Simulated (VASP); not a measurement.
Calculation: r2SCAN meta-GGA, VASP's PBE PAW potentials (set 64) (plane waves; VASP 6.6.1). For the first row: Settings: 400 eV cut-off, 6×6×4 Γ-centred mesh, tetrahedra with Blöchl corrections, potentials Mg Sb.

| system | energy (eV/atom) |
|---|---|
| Mg$_{3}$Sb$_{2}$ (a-la2o3) | -13.2500 |
| Mg (hcp) | -4.1480 |
| Sb (a7) | -25.6976 |

The references are the elements' solids at the same level; no temperature or zero-point terms are added.  Spin-orbit coupling is left out.

Task: What is the formation energy per atom of Mg3Sb2?

Result: The references average (3×(-4.1480) + 2×(-25.6976))/5 = -12.7678 eV, so the formation energy is -13.2500 − (-12.7678) = -0.482 eV/atom.
